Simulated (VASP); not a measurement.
Method: PBE GGA, VASP's PBE PAW potentials (set 64) (plane waves; VASP).

VASP ran on this input.

INCAR:
```
SYSTEM = Cr
PREC = Accurate
ENCUT = 520
EDIFF = 1E-7
NELM = 100
ALGO = Normal
LREAL = .FALSE.
LASPH = .TRUE.
ISMEAR = 1
SIGMA = 0.1
GGA = PE
LMAXMIX = 4
ISPIN = 2
MAGMOM = 1.1 -1.1
LORBIT = 10
LWAVE = .FALSE.
LCHARG = .FALSE.
ISIF = 2
```

POSCAR:
```
Cr
1
    2.8359811211     0.0000000000     0.0000000000
    0.0000000000     2.8359811211     0.0000000000
    0.0000000000     0.0000000000     2.8359811211
Cr
2
Direct
  0.0000000000   0.0000000000   0.0000000000
  0.5000000000   0.5000000000   0.5000000000
```

KPOINTS:
```
Automatic mesh
0
gamma
  13 13 13
```

POTCAR, in this order: Cr_pv (PBE.64 set). Program: vasp_std.

Task: Estimate the energy per atom (σ→0), cell moment, pressure, band gap (on the k-mesh).

Result: 
- energy per atom (σ→0): -9523 meV/atom
- cell moment: 0.00 μB
- band gap (on the k-mesh): none (metal, semimetal or under 0.01 eV)
- pressure: 6.60 GPa

### OSZICAR
```
...
DAV:  13    -0.190464639575E+02   -0.10453E-03   -0.76957E-04  6752   0.231E-01    0.548E-02
DAV:  14    -0.190465220439E+02   -0.58086E-04   -0.13288E-03  6768   0.216E-01    0.211E-02
DAV:  15    -0.190465303760E+02   -0.83321E-05   -0.47833E-04  6848   0.132E-01    0.273E-03
DAV:  16    -0.190465309054E+02   -0.52942E-06   -0.84235E-06  5800   0.372E-02    0.377E-03
DAV:  17    -0.190465307962E+02    0.10916E-06   -0.12081E-07  5344   0.375E-03    0.182E-03
DAV:  18    -0.190465304912E+02    0.30507E-06   -0.23567E-06  6216   0.118E-02    0.323E-03
DAV:  19    -0.190465304724E+02    0.18725E-07   -0.27695E-08  2688   0.183E-03
   1 F= -.19046530E+02 E0= -.19046808E+02  d E =0.833812E-03  mag=    -0.0000
```

The compound is Cr in the bcc, AFM order structure. This cell is one point of a volume scan, at 0.97 of the reference volume.
